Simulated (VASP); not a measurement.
# Al on the Si site in a supercell of Si, part 3 of 5

Wanted: what Al on the Si site costs in Si and how the lattice relaxes round it.

VASP 6.6.1, plane waves and PAW; the level of theory is named at each step.

So far. Step 2 (Relaxing the host crystal): The run ended after 2 ionic steps, 0.000 eV below its first step, once forces and stress met EDIFFG = -0.02.

### Step 4. The perfect supercell

Level of this step: PBEsol; plane waves and PAW (Si) (VASP).

System of this step: Si. The cell holds 64 atoms: 64 Si. Cell: a = 10.877 Å, b = 10.877 Å, c = 10.877 Å, α = 90.0°, β = 90.0°, γ = 90.0°. It derives from Si.

The same cell, mesh and cutoff without the defect give the energy to subtract and, in a gapped host, the band edges to count from, so that most errors cancel.

Input file INCAR:

```
SYSTEM = Si
PREC = Normal
ENCUT = 300
EDIFF = 1E-05
NELM = 120
ISMEAR = 0
SIGMA = 0.05
LREAL = Auto
ALGO = Fast
GGA = PS
LORBIT = 11
LWAVE = .FALSE.
LCHARG = .FALSE.
KPAR = 4
NCORE = 2
```

Input file POSCAR:

```
Si
1.0
   10.8774530944      0.0000000000      0.0000000000
    0.0000000000     10.8774530944      0.0000000000
    0.0000000000      0.0000000000     10.8774530944
Si
64
Direct
    0.5000000000      0.0000000000      0.0000000000
    0.7500000000      0.2500000000      0.0000000000
    0.7500000000      0.0000000000      0.2500000000
    0.0000000000      0.0000000000      0.0000000000
    0.2500000000      0.2500000000      0.0000000000
    0.5000000000      0.5000000000      0.0000000000
    0.7500000000      0.7500000000      0.0000000000
    0.2500000000      0.0000000000      0.2500000000
    0.5000000000      0.2500000000      0.2500000000
    0.7500000000      0.5000000000      0.2500000000
    0.5000000000      0.0000000000      0.5000000000
    0.7500000000      0.2500000000      0.5000000000
    0.7500000000      0.0000000000      0.7500000000
    0.0000000000      0.5000000000      0.0000000000
    0.2500000000      0.7500000000      0.0000000000
    0.0000000000      0.2500000000      0.2500000000
    0.2500000000      0.5000000000      0.2500000000
    0.5000000000      0.7500000000      0.2500000000
    0.0000000000      0.0000000000      0.5000000000
    0.2500000000      0.2500000000      0.5000000000
    0.5000000000      0.5000000000      0.5000000000
    0.7500000000      0.7500000000      0.5000000000
    0.2500000000      0.0000000000      0.7500000000
    0.5000000000      0.2500000000      0.7500000000
    0.7500000000      0.5000000000      0.7500000000
    0.0000000000      0.7500000000      0.2500000000
    0.0000000000      0.5000000000      0.5000000000
    0.2500000000      0.7500000000      0.5000000000
    0.0000000000      0.2500000000      0.7500000000
    0.2500000000      0.5000000000      0.7500000000
    0.5000000000      0.7500000000      0.7500000000
    0.0000000000      0.7500000000      0.7500000000
    0.6250000000      0.1250000000      0.1250000000
    0.8750000000      0.3750000000      0.1250000000
    0.8750000000      0.1250000000      0.3750000000
    0.1250000000      0.1250000000      0.1250000000
    0.3750000000      0.3750000000      0.1250000000
    0.6250000000      0.6250000000      0.1250000000
    0.8750000000      0.8750000000      0.1250000000
    0.3750000000      0.1250000000      0.3750000000
    0.6250000000      0.3750000000      0.3750000000
    0.8750000000      0.6250000000      0.3750000000
    0.6250000000      0.1250000000      0.6250000000
    0.8750000000      0.3750000000      0.6250000000
    0.8750000000      0.1250000000      0.8750000000
    0.1250000000      0.6250000000      0.1250000000
    0.3750000000      0.8750000000      0.1250000000
    0.1250000000      0.3750000000      0.3750000000
    0.3750000000      0.6250000000      0.3750000000
    0.6250000000      0.8750000000      0.3750000000
    0.1250000000      0.1250000000      0.6250000000
    0.3750000000      0.3750000000      0.6250000000
    0.6250000000      0.6250000000      0.6250000000
    0.8750000000      0.8750000000      0.6250000000
    0.3750000000      0.1250000000      0.8750000000
    0.6250000000      0.3750000000      0.8750000000
    0.8750000000      0.6250000000      0.8750000000
    0.1250000000      0.8750000000      0.3750000000
    0.1250000000      0.6250000000      0.6250000000
    0.3750000000      0.8750000000      0.6250000000
    0.1250000000      0.3750000000      0.8750000000
    0.3750000000      0.6250000000      0.8750000000
    0.6250000000      0.8750000000      0.8750000000
    0.1250000000      0.8750000000      0.8750000000
```

Input file KPOINTS:

```
Automatic mesh
0
Gamma
2 2 2
0 0 0
```

The projector-augmented-wave data sets are Si (PBE family, release 64).

Started as:

```sh
$ mpirun -np 8 vasp_std
```

What it wrote:

```text
[banner, memory and clock lines left out]
running    8 mpi-ranks, on    1 nodes
 distrk:  each k-point on    2 cores,    4 groups
 distr:  one band on    2 cores,    1 groups

 POSCAR found type information on POSCAR Si
 POSCAR found :  1 types and      64 ions
 [... a notice as in an earlier step ...]

 LDA part: xc-table for (Slater+PW92), standard interpolation
 POSCAR, INCAR and KPOINTS ok, starting setup
 FFT: planning ... GRIDC
 FFT: planning ... GRID_SOFT
 FFT: planning ... GRID
 WAVECAR not read
 entering main loop
       N       E                     dE             d eps       ncg     rms          rms(c)
DAV:   1     0.443246111615E+03    0.44325E+03   -0.70298E+04  1288   0.846E+02
DAV:   2    -0.321126743749E+03   -0.76437E+03   -0.72386E+03  1548   0.155E+02
DAV:   3    -0.373346199567E+03   -0.52219E+02   -0.51411E+02  1560   0.371E+01
DAV:   4    -0.374588727296E+03   -0.12425E+01   -0.12344E+01  1528   0.686E+00
DAV:   5    -0.374631111880E+03   -0.42385E-01   -0.42306E-01  1528   0.113E+00    0.285E+01
RMM:   6    -0.369728649696E+03    0.49025E+01   -0.24184E+00  1307   0.243E+00    0.172E+01
RMM:   7    -0.367485745633E+03    0.22429E+01   -0.63306E+00  1393   0.393E+00    0.942E-01
RMM:   8    -0.367522091646E+03   -0.36346E-01   -0.55193E-01  1409   0.147E+00    0.497E-01
RMM:   9    -0.367540297829E+03   -0.18206E-01   -0.16047E-01  1482   0.705E-01    0.570E-01
RMM:  10    -0.367542563367E+03   -0.22655E-02   -0.27208E-02  1516   0.326E-01    0.534E-01
RMM:  11    -0.367539158057E+03    0.34053E-02   -0.15429E-02  1401   0.264E-01    0.233E+00
RMM:  12    -0.367541398222E+03   -0.22402E-02   -0.39782E-03  1412   0.145E-01    0.139E-01
RMM:  13    -0.367541507612E+03   -0.10939E-03   -0.82407E-04  1459   0.616E-02    0.311E-01
RMM:  14    -0.367541533592E+03   -0.25980E-04   -0.11974E-04  1420   0.240E-02    0.346E-01
RMM:  15    -0.367541561442E+03   -0.27850E-04   -0.36823E-05  1108   0.151E-02    0.759E-02
RMM:  16    -0.367541553617E+03    0.78250E-05   -0.11197E-05   868   0.678E-03
   1 F= -.36754155E+03 E0= -.36754155E+03  d E =-.247624E-11
```

Run time: 2.2 min. Hardware: 8 MPI ranks of AMD EPYC 7R43, shared host; peak memory 2.3 GiB; 17 min of CPU time.

OUTCAR, selected parts (step 4):

```text
  LATTYP: Found a simple cubic cell.
 ALAT       =    10.8774530944

 Found      4 irreducible k-points:

   k-points           NKPTS =      4   k-points in BZ     NKDIM =      4   number of bands    NBANDS=    161

   dimension x,y,z NGX =    48 NGY =   48 NGZ =   48
   dimension x,y,z NGXF=    96 NGYF=   96 NGZF=   96

   ENCUT  =  300.0 eV  22.05 Ry    4.70 a.u.  15.36 15.36 15.36*2*pi/ulx,y,z

   NELECT =     256.0000    total number of electrons

 E-fermi :   6.0221

 k-point     1 :       0.0000    0.0000    0.0000
  band No.  band energies     occupation
    ...
    124       4.5485      2.00000
    125       4.5485      2.00000
    126       5.7509      2.00000
    127       5.7509      2.00000
    128       5.7509      2.00000
    129       6.3484      0.00000
    130       6.3484      0.00000
    131       6.3484      0.00000
    132       6.3484      0.00000
    133       6.3484      0.00000
    ...

 k-point     2 :       0.5000    0.0000    0.0000
  band No.  band energies     occupation
    ...
    124       4.4802      2.00000
    125       4.9345      2.00000
    126       4.9345      2.00000
    127       4.9345      2.00000
    128       4.9345      2.00000
    129       6.2612      0.00000
    130       6.2612      0.00000
    131       7.1762      0.00000
    132       7.1762      0.00000
    133       7.6260      0.00000
    ...

  Total       -1.6752772     -1.6752772     -1.6752772      0.0000000      0.0000000      0.0000000
  in kB       -2.0855259     -2.0855259     -2.0855259      0.0000000      0.0000000      0.0000000
  external PRESSURE =      -2.0855259 kB  Pullay stress =       0.0000000 kB

  energy-cutoff  :      300.00
  volume of cell :     1287.01
      direct lattice vectors                 reciprocal lattice vectors
    10.877453094  0.000000000  0.000000000     0.091933285  0.000000000  0.000000000
     0.000000000 10.877453094  0.000000000     0.000000000  0.091933285  0.000000000
     0.000000000  0.000000000 10.877453094     0.000000000  0.000000000  0.091933285

 POSITION                                       TOTAL-FORCE (eV/Angst)
 -----------------------------------------------------------------------------------
      5.43873      0.00000      0.00000        -0.000000     -0.000000      0.000000
      8.15809      2.71936      0.00000        -0.000000      0.000000      0.000000
      8.15809      0.00000      2.71936        -0.000000     -0.000000     -0.000000
      0.00000      0.00000      0.00000         0.000000     -0.000000      0.000000
      2.71936      2.71936      0.00000         0.000000      0.000000     -0.000000
      5.43873      5.43873      0.00000        -0.000000      0.000000     -0.000000
      8.15809      8.15809      0.00000        -0.000000     -0.000000     -0.000000
      2.71936      0.00000      2.71936        -0.000000     -0.000000      0.000000
      5.43873      2.71936      2.71936        -0.000000      0.000000     -0.000000
      8.15809      5.43873      2.71936        -0.000000      0.000000     -0.000000
      5.43873      0.00000      5.43873         0.000000     -0.000000      0.000000
      8.15809      2.71936      5.43873         0.000000      0.000000      0.000000
      8.15809      0.00000      8.15809         0.000000     -0.000000      0.000000
      0.00000      5.43873      0.00000        -0.000000      0.000000     -0.000000
      2.71936      8.15809      0.00000        -0.000000     -0.000000     -0.000000
      0.00000      2.71936      2.71936        -0.000000     -0.000000     -0.000000
      2.71936      5.43873      2.71936        -0.000000      0.000000      0.000000
      5.43873      8.15809      2.71936        -0.000000      0.000000      0.000000
      0.00000      0.00000      5.43873         0.000000      0.000000     -0.000000
      2.71936      2.71936      5.43873        -0.000000      0.000000     -0.000000
      5.43873      5.43873      5.43873        -0.000000      0.000000     -0.000000
      8.15809      8.15809      5.43873         0.000000     -0.000000     -0.000000
      2.71936      0.00000      8.15809        -0.000000     -0.000000     -0.000000
      5.43873      2.71936      8.15809         0.000000     -0.000000      0.000000
      8.15809      5.43873      8.15809        -0.000000     -0.000000     -0.000000
      0.00000      8.15809      2.71936        -0.000000     -0.000000     -0.000000
      0.00000      5.43873      5.43873         0.000000      0.000000      0.000000
      2.71936      8.15809      5.43873        -0.000000      0.000000     -0.000000
      0.00000      2.71936      8.15809         0.000000     -0.000000      0.000000
      2.71936      5.43873      8.15809        -0.000000     -0.000000     -0.000000
      5.43873      8.15809      8.15809        -0.000000      0.000000     -0.000000
      0.00000      8.15809      8.15809        -0.000000     -0.000000     -0.000000
      6.79841      1.35968      1.35968         0.000000     -0.000000      0.000000
      9.51777      4.07904      1.35968         0.000000      0.000000      0.000000
      9.51777      1.35968      4.07904         0.000000      0.000000      0.000000
      1.35968      1.35968      1.35968        -0.000000     -0.000000      0.000000
      4.07904      4.07904      1.35968         0.000000     -0.000000      0.000000
      6.79841      6.79841      1.35968         0.000000      0.000000     -0.000000
[...]
-----------------------------------------------------------------------------------
    total drift:                               -0.000000     -0.000000     -0.000000

  FREE ENERGIE OF THE ION-ELECTRON SYSTEM (eV)
  ---------------------------------------------------
  free  energy   TOTEN  =      -367.5415536167 eV

  energy  without entropy=     -367.5415536167  energy(sigma->0) =     -367.54155362

 total charge
# of ion       s       p       d       tot
------------------------------------------
    1        0.752   0.939   0.000   1.692
    2        0.752   0.939   0.000   1.692
    3        0.752   0.939   0.000   1.692
    4        0.752   0.939   0.000   1.692
    5        0.752   0.939   0.000   1.692
    6        0.752   0.939   0.000   1.692
    7        0.752   0.939   0.000   1.692
    8        0.752   0.939   0.000   1.692
    9        0.752   0.939   0.000   1.692
   10        0.752   0.939   0.000   1.692
   11        0.752   0.939   0.000   1.692
   12        0.752   0.939   0.000   1.692
   13        0.752   0.939   0.000   1.692
   14        0.752   0.939   0.000   1.692
   15        0.752   0.939   0.000   1.692
   16        0.752   0.939   0.000   1.692
   17        0.752   0.939   0.000   1.692
   18        0.752   0.939   0.000   1.692
   19        0.752   0.939   0.000   1.692
   20        0.752   0.939   0.000   1.692
   21        0.752   0.939   0.000   1.692
   22        0.752   0.939   0.000   1.692
   23        0.752   0.939   0.000   1.692
   24        0.752   0.939   0.000   1.692
   25        0.752   0.939   0.000   1.692
   26        0.752   0.939   0.000   1.692
   27        0.752   0.939   0.000   1.692
   28        0.752   0.939   0.000   1.692
   29        0.752   0.939   0.000   1.692
   30        0.752   0.939   0.000   1.692
   31        0.752   0.939   0.000   1.692
   32        0.752   0.939   0.000   1.692
   33        0.752   0.939   0.000   1.692
   34        0.752   0.939   0.000   1.692
   35        0.752   0.939   0.000   1.692
   36        0.752   0.939   0.000   1.692
   37        0.752   0.939   0.000   1.692
[...]
--------------------------------------------------
tot         48.149  60.108   0.000 108.257

[... 2 parts as in an earlier step ...]

[... 5 further parts left out ...]
```

A gap read on the k-mesh alone can miss the band edges.

This step gave:

```
electronic cycles   : 16
electrons           : 256
free energy (TOTEN) : -367.5416 eV
Fermi energy        : 6.022 eV
gap on the k-mesh   : 0.5103 eV
```

No direct gap is given, since this cell folds other wave vectors onto the zone centre.

The perfect cell has a gap of 0.51 eV on this mesh, with its valence-band top at 5.751 eV, and charged states follow.

### Step 5. Reference Al

This step: PBEsol; plane waves and PAW (Al) (VASP 6.6.1).

System of this step: Al. The structure is cubic, space group Fm-3m (No. 225). Conventional cell: a = 4.050 Å, b = 4.050 Å, c = 4.050 Å, α = 90.00°, β = 90.00°, γ = 90.00°. Nearest to Al lie 12 Al at 2.86 Å.

The reference for Al is its crystal, relaxed at the cutoff of the large cell.

Input file INCAR:

```
SYSTEM = Al
PREC = Normal
ENCUT = 300
EDIFF = 1E-05
NELM = 120
ISMEAR = 1
SIGMA = 0.1
LREAL = Auto
ALGO = Fast
GGA = PS
NBANDS = 7
LORBIT = 11
LWAVE = .FALSE.
LCHARG = .FALSE.
KPAR = 8
IBRION = 2
NSW = 25
ISIF = 3
EDIFFG = -0.02
POTIM = 0.4
```

Input file POSCAR:

```
Al
1.0
    0.0000000000      2.0250000000      2.0250000000
    2.0250000000      0.0000000000      2.0250000000
    2.0250000000      2.0250000000      0.0000000000
Al
1
Direct
    0.0000000000      0.0000000000      0.0000000000
```

Input file KPOINTS:

```
Automatic mesh
0
Gamma
11 11 11
0 0 0
```

The projector-augmented-wave data sets are Al (PBE family, release 64).

Started as:

```sh
$ mpirun -np 8 vasp_std
```

What it wrote:

```text
[banner, memory and clock lines left out]
running    8 mpi-ranks, on    1 nodes
 distrk:  each k-point on    1 cores,    8 groups
 distr:  one band on    1 cores,    1 groups

 POSCAR found type information on POSCAR Al
 POSCAR found :  1 types and       1 ions
 [... a notice as in an earlier step ...]

|                                                                             |
|               ----> ADVICE to this user running VASP <----                  |
|                                                                             |
|     You have a (more or less) 'small supercell' and for smaller cells       |
|     it is recommended to use the reciprocal-space projection scheme!        |
|     The real-space optimization is not efficient for small cells and it     |
|     is also less accurate ...                                               |
|     Therefore, set LREAL=.FALSE. in the INCAR file.                         |
|                                                                             |

 [... a notice as in an earlier step ...]

 LDA part: xc-table for (Slater+PW92), standard interpolation
 POSCAR, INCAR and KPOINTS ok, starting setup
 FFT: planning ... GRIDC
 FFT: planning ... GRID_SOFT
 FFT: planning ... GRID
 WAVECAR not read
 entering main loop
       N       E                     dE             d eps       ncg     rms          rms(c)
DAV:   1    -0.339889723903E+01   -0.33989E+01   -0.62391E+02   924   0.136E+02
DAV:   2    -0.411874576712E+01   -0.71985E+00   -0.70505E+00  1134   0.155E+01
DAV:   3    -0.412181216849E+01   -0.30664E-02   -0.30592E-02  1064   0.990E-01
DAV:   4    -0.412181622146E+01   -0.40530E-05   -0.40528E-05  1134   0.289E-02
DAV:   5    -0.412181622349E+01   -0.20290E-08   -0.19908E-08  1113   0.503E-04    0.146E+00
RMM:   6    -0.410495784101E+01    0.16858E-01   -0.14659E-03   784   0.200E-01    0.842E-01
RMM:   7    -0.409351503655E+01    0.11443E-01   -0.43791E-03   784   0.335E-01    0.139E-01
RMM:   8    -0.409353033953E+01   -0.15303E-04   -0.25402E-04   784   0.103E-01    0.368E-02
RMM:   9    -0.409353385005E+01   -0.35105E-05   -0.31048E-05   778   0.379E-02
   1 F= -.40935339E+01 E0= -.40930863E+01  d E =-.409353E+01
 curvature:   0.00 expect dE= 0.000E+00 dE for cont linesearch  0.000E+00
 trial: gam= 0.00000 g(F)=  0.185E-64 g(S)=  0.618E-02 ort = 0.000E+00 (trialstep = 0.100E+01)
 search vector abs. value=  0.618E-02
 bond charge predicted
       N       E                     dE             d eps       ncg     rms          rms(c)
DAV:   1    -0.409689963760E+01   -0.33693E-02   -0.36172E-02   882   0.856E-01    0.146E-01
RMM:   2    -0.409672048971E+01    0.17915E-03   -0.15870E-04   784   0.945E-02    0.653E-02
RMM:   3    -0.409660255897E+01    0.11793E-03   -0.53668E-05   784   0.389E-02    0.212E-02
RMM:   4    -0.409660195378E+01    0.60519E-06   -0.14231E-05   594   0.227E-02
   2 F= -.40966020E+01 E0= -.40962081E+01  d E =-.306810E-02
 trial-energy change:   -0.003068  1 .order   -0.002999   -0.006182    0.000183
 step:   0.9730(harm=  0.9713)  dis= 0.00000  next Energy=    -4.096604 (dE=-0.307E-02)
 reached required accuracy - stopping structural energy minimisation
```

Run time: 2.8 s. Hardware: 8 MPI ranks; peak memory 0.57 GiB; 14 s of CPU time.

From OUTCAR (step 5):

```text
   k-points           NKPTS =     56   k-points in BZ     NKDIM =     56   number of bands    NBANDS=      7

   ENCUT  =  300.0 eV  22.05 Ry    4.70 a.u.   4.04  4.04  4.04*2*pi/ulx,y,z

   NELECT =       3.0000    total number of electrons

 E-fermi :   8.1729

 k-point     1 :       0.0000    0.0000    0.0000
  band No.  band energies     occupation
      1      -3.1069      2.00000
      2      20.9073      0.00000
      3      20.9074      0.00000
      4      20.9074      0.00000
      5      22.5222      0.00000
      6      22.5222      0.00000
    ...

  Total        0.0068343      0.0068343      0.0068343     -0.0000000      0.0000000     -0.0000000
  in kB        0.6772845      0.6772845      0.6772845     -0.0000000      0.0000000     -0.0000000
  external PRESSURE =       0.6772845 kB  Pullay stress =       0.0000000 kB

 POSITION                                       TOTAL-FORCE (eV/Angst)
 -----------------------------------------------------------------------------------
      2.00694     -0.00000      2.00694         0.000000      0.000000     -0.000000
 -----------------------------------------------------------------------------------
    total drift:                               -0.000000     -0.000000     -0.000000

  FREE ENERGIE OF THE ION-ELECTRON SYSTEM (eV)
  ---------------------------------------------------
  free  energy   TOTEN  =        -4.0966019538 eV

  energy  without entropy=       -4.0954203868  energy(sigma->0) =       -4.09620810

[... 1 part as in an earlier step ...]

[... 15 further parts left out ...]
```

This run has no spin polarisation. Its electron count is odd, so without a moment it is a metal by construction. The k-mesh is coarse for a metal.

The steps of the relaxation:

| step | energy less that of the first step (eV) | largest force (eV/Å) | pressure (GPa) | volume (Å³) |
| --- | --- | --- | --- | --- |
| 1 | 0.0000 | 0.0000 | -2.23 | 16.61 |
| 2 | -0.0031 | 0.0000 | 0.07 | 16.17 |

| conventional cell, symmetrised | before | after | change |
| --- | --- | --- | --- |
| a (Å) | 4.050 | 4.014 | -0.9 % |
| b (Å) | 4.050 | 4.014 | -0.9 % |
| c (Å) | 4.050 | 4.014 | -0.9 % |
| volume (Å³/atom) | 16.61 | 16.17 | -2.7 % |

The relaxed structure:

```xyz
1
Lattice="0.0000 2.0069 2.0069 2.0069 0.0000 2.0069 2.0069 2.0069 0.0000" Properties=species:S:1:pos:R:3 pbc="T T T"
Al    0.0000    0.0000    0.0000
```

This step gave:

```
electronic cycles                               : 13
electrons                                       : 3
free energy (TOTEN)                             : -4.097 eV
energy at zero smearing                         : -4.096 eV
Fermi energy                                    : 8.173 eV
labelled metallic, from the levels on this mesh : yes
```

The run ended after 2 ionic steps, 0.003 eV below its first step, once forces and stress met EDIFFG = -0.02.

Energy at zero smearing: -4.09621 eV.

(Continued in part 4 of 5.)

[Lines on the potential files, build, host, timing and source positions are cut from VASP's logs without a mark.]

[Logs are printed without paths, hosts, clocks, repeated set-up lines and the standing remarks that a program may print on its own settings, such as how far it seeks lower states.]

[Hosts, paths, dates, database ids (printed as entryN), source tags and the programs' standing remarks are cut or masked in the printed files.]

[In band tables of VASP the shares of atoms and orbitals are scaled to a sum of 1 inside the atoms' spheres.]

[Runs that stopped without an error message from VASP are left out.]
